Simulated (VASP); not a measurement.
# EuF2 (Fm-3m) in VASP: single point with PBEsol+U

Aim: the single point of EuF2 with PBEsol+U.

All numbers are computed with VASP 6.6.1; they aren't measurements. Logs are shortened: lines on timing, memory, paths and dates and some standing lists are left out, and cuts for length are marked.

**1. The cell of the first run**

Symmetry: Fm-3m, No. 225, cubic system. Conventional cell: a = 5.911 Å, b = 5.911 Å, c = 5.911 Å, α = 90.00°, β = 90.00°, γ = 90.00°. Within 3.4 Å of Eu (site symmetry m-3m) lie 8 F at 2.56 Å. F (site symmetry -43m) has 4 Eu at 2.56 Å and 6 F at 2.96 Å within 3.4 Å.

**2. Single point, PBEsol+U, collinear spin, ferromagnetic start**

INCAR reads:

```
PREC = Accurate
ENCUT = 600
EDIFF = 1E-6
ISMEAR = 0
SIGMA = 0.0122
LREAL = F
LASPH = T
NELM = 200
ALGO = Normal
ISIF = 2
LWAVE = F
LCHARG = T
ISPIN = 2
MAGMOM = 7 0 0
LORBIT = 11
LMAXMIX = 6
LDAU = T
LDAUTYPE = 2
LDAUL = 3 -1
LDAUU = 4.04 0
LDAUJ = 0 0
LDAUPRINT = 1
GGA = PS
LELF = T
LVHAR = T
NBANDS = 26
GGA_COMPAT = F
```

KPOINTS reads:

```
Automatic mesh
0
Gamma
  7 7 7
```

POSCAR reads:

```
EuF2
1.0
    0.0000000000      2.9554690700      2.9554690700
    2.9554690700      0.0000000000      2.9554690700
    2.9554690700      2.9554690700      0.0000000000
Eu F
1 2
Direct
    0.0000000000      0.0000000000      0.0000000000
    0.2500000000      0.2500000000      0.2500000000
    0.7500000000      0.7500000000      0.7500000000
```

Potentials or basis: VASP PAW PBE potentials, release 64 (Eu, F).

The run is started by

```console
$ cat potpaw_PBE.64/Eu/POTCAR potpaw_PBE.64/F/POTCAR > POTCAR
$ mpirun -np 1 vasp_std > vasp.out
```

OUTCAR:

```text
PREC = Accurate
   ENCUT = 600
   EDIFF = 1E-6
   ISMEAR = 0
   LREAL = F
   LASPH = T
   NELM = 200
   ISIF = 2
   ISPIN = 2
   LORBIT = 11
   GGA = PS

 ion  position               nearest neighbor table
   1  0.000  0.000  0.000-   2 2.56   3 2.56   3 2.56   3 2.56   3 2.56   2 2.56   2 2.56   2 2.56

   2  0.250  0.250  0.250-   1 2.56   1 2.56   1 2.56   1 2.56
   3  0.750  0.750  0.750-   1 2.56   1 2.56   1 2.56   1 2.56

  LATTYP: Found a face centered cubic cell.
 ALAT       =     5.9109381400

  Lattice vectors:

 A1 = (   0.0000000000,   2.9554690700,   2.9554690700)
 A2 = (   2.9554690700,   0.0000000000,   2.9554690700)
 A3 = (   2.9554690700,   2.9554690700,   0.0000000000)

Analysis of symmetry for initial positions (statically):
=====================================================================
 Subroutine PRICEL returns:
 Original cell was already a primitive cell.

 Routine SETGRP: Setting up the symmetry group for a
 face centered cubic supercell.

 Subroutine GETGRP returns: Found 48 space group operations
 (whereof 48 operations were pure point group operations)
 out of a pool of 48 trial point group operations.

The static configuration has the point symmetry O_h .

Analysis of symmetry for dynamics (positions and initial velocities):
=====================================================================
 Subroutine PRICEL returns:
 Original cell was already a primitive cell.

 Routine SETGRP: Setting up the symmetry group for a
 face centered cubic supercell.

 Subroutine GETGRP returns: Found 48 space group operations
 (whereof 48 operations were pure point group operations)
 out of a pool of 48 trial point group operations.

The dynamic configuration has the point symmetry O_h .

Analysis of structural, dynamic, and magnetic symmetry:
=====================================================================
 Subroutine PRICEL returns:
 Original cell was already a primitive cell.

 Routine SETGRP: Setting up the symmetry group for a
 face centered cubic supercell.

 Subroutine GETGRP returns: Found 48 space group operations
 (whereof 48 operations were pure point group operations)
 out of a pool of 48 trial point group operations.
[... 178 lines left out ...]
  o =  0.9806  v =  0.0000  0.0000 -0.0000  0.0000 -0.2309  0.9564 -0.1789  0.0000  0.0000  0.0000  0.0000  0.0000  0.0000  0.0000      0.0000  0.0000  0.0000  0.0000  0.0000  0.0000  0.0000  0.0000  0.0000  0.0000  0.0000  0.0000  0.0000  0.0000
  o =  0.9806  v = -0.6124 -0.0000  0.7906 -0.0000 -0.0000  0.0000  0.0000  0.0000  0.0000  0.0000  0.0000  0.0000  0.0000  0.0000      0.0000  0.0000  0.0000  0.0000  0.0000  0.0000  0.0000  0.0000  0.0000  0.0000  0.0000  0.0000  0.0000  0.0000
  o =  0.9899  v =  0.0000 -1.0000 -0.0000 -0.0000 -0.0000  0.0000  0.0000  0.0000  0.0000  0.0000  0.0000  0.0000  0.0000  0.0000      0.0000  0.0000  0.0000  0.0000  0.0000  0.0000  0.0000  0.0000  0.0000  0.0000  0.0000  0.0000  0.0000  0.0000

 number of electron      31.0000007 magnetization       7.0000000

 Free energy of the ion-electron system (eV)
  ---------------------------------------------------
  ext. energy  EPLUGINS =         0.00000000
  ---------------------------------------------------
  free energy    TOTEN  =       -26.50521208 eV

  energy without entropy =      -26.50521208  energy(sigma->0) =      -26.50521208

 E-fermi :   2.8929     XC(G=0):  -9.6203

 val. band max:        2.7725128382   @ k =  -0.4286   0.4286   0.0000
 cond. band min:       3.6781733152   @ k =   0.0000   0.0000   0.0000
 fundamental gap:      0.9056604770
 Fermi energy:         2.8929203666

 spin component 1

 k-point     1 :       0.0000    0.0000    0.0000
  band No.  band energies     occupation
      1     -37.4542      1.00000
      2     -21.7107      1.00000
      3     -21.3023      1.00000
      4     -16.3491      1.00000
      5     -16.3491      1.00000
      6     -16.3491      1.00000
[... 569 lines left out ...]
     25      11.0499      0.00000
     26      11.8710      0.00000
 Fermi energy:         2.8929203666

 spin component 2

 k-point     1 :       0.0000    0.0000    0.0000
  band No.  band energies     occupation
      1     -34.3419      1.00000
      2     -21.7015      1.00000
      3     -21.3198      1.00000
      4     -14.0712      1.00000
      5     -14.0712      1.00000
      6     -14.0712      1.00000
[... 569 lines left out ...]
     25      11.9611      0.00000
     26      12.9435      0.00000

------------------------ aborting loop because EDIFF is reached ----------------------------------------

  FORCE on cell =-STRESS in cart. coord.  units (eV):
  Direction    XX          YY          ZZ          XY          YZ          ZX
  --------------------------------------------------------------------------------------
  -------------------------------------------------------------------------------------
  Total       -1.3918807     -1.3918807     -1.3918807      0.0000000     -0.0000000      0.0000000
  in kB      -43.1920036    -43.1920036    -43.1920036      0.0000000     -0.0000000      0.0000000
  external PRESSURE =     -43.1920036 kB  Pullay stress =       0.0000000 kB

 VOLUME and BASIS-vectors are now :
 -----------------------------------------------------------------------------
  energy-cutoff  :      600.00
  volume of cell :       51.63
      direct lattice vectors                 reciprocal lattice vectors
     0.000000000  2.955469070  2.955469070    -0.169177883  0.169177883  0.169177883
     2.955469070  0.000000000  2.955469070     0.169177883 -0.169177883  0.169177883
     2.955469070  2.955469070  0.000000000     0.169177883  0.169177883 -0.169177883

 POSITION                                       TOTAL-FORCE (eV/Angst)
 -----------------------------------------------------------------------------------
      0.00000      0.00000      0.00000         0.000000      0.000000      0.000000
      1.47773      1.47773      1.47773        -0.000000     -0.000000     -0.000000
      4.43320      4.43320      4.43320         0.000000      0.000000      0.000000
 -----------------------------------------------------------------------------------
    total drift:                                0.000000      0.000000      0.000000

  FREE ENERGIE OF THE ION-ELECTRON SYSTEM (eV)
  ---------------------------------------------------
  free  energy   TOTEN  =       -26.5052120761 eV

  energy  without entropy=      -26.5052120761  energy(sigma->0) =      -26.50521208

 total charge

# of ion       s       p       d       f       tot
--------------------------------------------------
    1        2.011   5.768   0.178   6.876  14.833
    2        1.726   4.349   0.000   0.000   6.074
    3        1.726   4.349   0.000   0.000   6.074
--------------------------------------------------
tot          5.462  14.466   0.178   6.876  26.981

 magnetization (x)

# of ion       s       p       d       f       tot
--------------------------------------------------
    1       -0.016  -0.110   0.022   6.843   6.739
    2       -0.001  -0.016   0.000   0.000  -0.017
    3       -0.001  -0.016   0.000   0.000  -0.017
--------------------------------------------------
tot         -0.017  -0.142   0.022   6.843   6.706
```

It took 3.1 min on 1 thread of Intel Xeon 8481C, shared host; peak memory 0.28 GiB.

What came out:

```yaml
Free_energy: -26.5052 eV
Pressure: -4.3 GPa
Band_gap_on_the_k_mesh: 0.91 eV (least direct gap 0.96 eV)
Net_moment: 7.00 μB per cell
Site_moments: Eu +6.74; F -0.02 μB
Valence_electrons_inside_the_program's_atomic_spheres: Eu 14.83; F 6.07
```

Eigenvalues of the final occupation matrices:
| site | spin | trace | eigenvalues |
| --- | --- | --- | --- |
| site 1 f | 1 | 6.87 | 0.98 0.98 0.98 0.98 0.98 0.98 0.99 |
| site 1 f | 2 | 0.02 | 0.00 0.00 0.00 0.00 0.00 0.00 0.01 |

Caveat: the cell stands under tension; the PAW data sets were made with another functional, which shifts forces and pressure a little; spin-orbit coupling is left out, which moves the levels of the heavy elements; an odd mesh through Γ misses points on the zone boundary, where band edges can lie; a cell with one magnetic atom can't hold antiferromagnetic order, which such compounds often take.
